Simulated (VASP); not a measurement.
Level of theory: PBEsol GGA, VASP's PBE PAW potentials (set 64) (plane waves; VASP).

A VASP calculation is set up with these files.

### INCAR
```
# general
SYSTEM  = AgRh3
PREC    = Accurate
ENCUT   = 400   # plane-wave cut-off (eV)
LREAL   = .False.   # projection in real space or not
LASPH   = .True.   # aspherical one-centre terms
ICHARG  = 11   # fixed density

# electronic loop
EDIFF   = 1E-7   # SCF stop (eV)
NELM    = 100
ALGO    = Normal   # blocked Davidson
LMAXMIX = 4   # l cut-off of mixed one-centre charges

# smearing
ISMEAR  = 0
SIGMA   = 0.05

# functional
GGA     = PS

# output
LWAVE   = .False.
LCHARG  = .False.
LORBIT  = 11   # lm-projected
```

KPOINTS:
```
k-points along high-symmetry lines
12
Line-mode
Reciprocal
  0.000000   0.000000   0.000000 ! GAMMA
  0.000000   0.000000  -0.500000 ! T

  0.000000   0.000000  -0.500000 ! T
 -0.328125   0.328125  -0.500000 ! H_2

 -0.343750   0.328125  -0.187500 ! H_0
  0.000000   0.500000   0.500000 ! L

  0.000000   0.500000   0.500000 ! L
  0.000000   0.000000   0.000000 ! GAMMA

  0.000000   0.000000   0.000000 ! GAMMA
 -0.335937   0.335937   0.000000 ! S_0

 -0.335938   0.328125  -0.343750 ! S_2
 -0.500000   0.000000  -1.000000 ! F

 -0.500000   0.000000  -1.000000 ! F
  0.000000   0.000000   0.000000 ! GAMMA
```

POSCAR:
```
AgRh3
1
    0.0000000000     1.9136552328     1.9136552328
    1.9136552328     0.0000000000     1.9136552328
    7.7022136856     7.7022136856    -0.0475927546
Rh Ag
3 1
Direct
  0.9838643327   0.9838643327   0.0121017505
  0.0000000000   0.0000000000   0.2500000000
  0.0161356673   0.0161356673   0.4878982495
  0.0000000000   0.0000000000   0.7500000000
```

POTCAR, in this order: Rh_pv Ag (PBE.64 set). Program: vasp_std. Read from the step before: CHGCAR.

What VASP printed:

File OSZICAR:
```
       N       E                     dE             d eps       ncg     rms          rms(c)
DAV:   1     0.567925567489E+03    0.56793E+03   -0.29967E+04  5704   0.160E+03
DAV:   2    -0.134044106961E+02   -0.58133E+03   -0.57081E+03  6120   0.507E+02
DAV:   3    -0.295991916729E+02   -0.16195E+02   -0.15696E+02  5852   0.922E+01
DAV:   4    -0.298019999995E+02   -0.20281E+00   -0.20048E+00  5882   0.967E+00
DAV:   5    -0.298052678016E+02   -0.32678E-02   -0.32677E-02  5867   0.133E+00
DAV:   6    -0.298053742428E+02   -0.10644E-03   -0.10644E-03  6539   0.220E-01
DAV:   7    -0.298053770542E+02   -0.28114E-05   -0.28114E-05  5935   0.342E-02
DAV:   8    -0.298053771695E+02   -0.11528E-06   -0.11611E-06  5149   0.610E-03
DAV:   9    -0.298053771741E+02   -0.45375E-08   -0.41422E-08  3299   0.123E-03
   1 F= -.29805377E+02 E0= -.29803121E+02  d E =-.451160E-02
```

### OUTCAR
```
 val. band max:       10.9298817796   @ k =  -0.1527   0.1527   0.0000

 cond. band min:      10.9590337505   @ k =  -0.0938   0.4531   0.3125



 k-point     1 :       0.0000    0.0000    0.0000
  band No.  band energies     occupation
      1     -35.9634      2.00000
      2     -35.4259      2.00000
      3     -35.4259      2.00000
      4     -35.3191      2.00000
      5     -35.1666      2.00000
      6     -35.0900      2.00000
      7     -35.0900      2.00000
      8     -35.0828      2.00000
      9     -35.0828      2.00000
     10       2.9725      2.00000
     11       4.2378      2.00000
     12       4.8702      2.00000
     13       4.9997      2.00000
     14       6.2790      2.00000
     15       6.2790      2.00000
     16       6.6274      2.00000
     17       7.4600      2.00000
     18       7.4600      2.00000
     19       7.9017      2.00000
     20       7.9859      2.00000
     21       7.9859      2.00000
     22       8.1954      2.00000
     23       8.4335      2.00000
     24       8.4335      2.00000
     25       8.5662      2.00000
     26       8.5662      2.00000
     27      10.0632      2.00000
     28      10.0632      2.00000
     29      10.4607      2.00000
     30      10.4607      2.00000
     31      11.4814      0.00000
     32      11.4814      0.00000
     33      11.4877      0.00000

 k-point     2 :       0.0000    0.0000   -0.0455
  band No.  band energies     occupation
      1     -35.9634      2.00000
      2     -35.4259      2.00000
      3     -35.4259      2.00000
      4     -35.3191      2.00000
      5     -35.1670      2.00000
      6     -35.0899      2.00000
      7     -35.0899      2.00000
      8     -35.0828      2.00000
      9     -35.0828      2.00000
     10       2.9772      2.00000
     11       4.2315      2.00000
     12       4.8570      2.00000
     13       5.0060      2.00000
     14       6.2791      2.00000
     15       6.2791      2.00000
     16       6.6327      2.00000
...
```

The density is held fixed in this step, so its total energy and stress have no physical meaning. The result is a metal: the printed "val. band max" and "cond. band min" are only the sampled levels next to the Fermi level, not the edges of a gap.

The structure was generated: AgRh3 was put into an ordered model structure (R-3m), which need not be its known phase. It was relaxed first.
